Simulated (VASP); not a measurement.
Band gaps of CuI (space group P6_3mc) from VASP (PAW), without and with spin-orbit coupling. Semilocal levels are at their own relaxed cell, hybrids and mBJ at PBE's; 0.00 means no gap at that level.  Unless said otherwise, spin-orbit coupling is left out, though it shifts the bands of the heavy elements here.

The cell of the PBEsol run:

```xyz
4
Lattice="4.1833 0.0000 0.0000 -2.0917 3.6229 0.0000 0.0000 0.0000 6.8980" Properties=species:S:1:pos:R:3 pbc="T T T"
Cu     2.0917     1.2076     6.0235
Cu     0.0000     2.4153     2.5745
I      2.0917     1.2076     3.4613
I      0.0000     2.4153     0.0123
```

```tsv
level	gap without SOC (eV)	gap with SOC (eV)	shift (eV)
PBEsol	1.24	___	___
```

Q: Complete the blanks.

A: 
- PBEsol, gap with SOC (eV): 1.07
- PBEsol, shift (eV): -0.17

Only levels that ran to the end are used. Left out are those held back, those with too coarse a band path, GW runs whose mesh misses a band edge, hybrids' fits of cells that aren't cubic and levels without matching references; a question may draw on a part of the rest.

The structure comes from a computed database's CuI entry (P6_3mc); how it stands against other phases isn't given here. It was relaxed first. Symmetry was kept, so distortions that lower it aren't found.
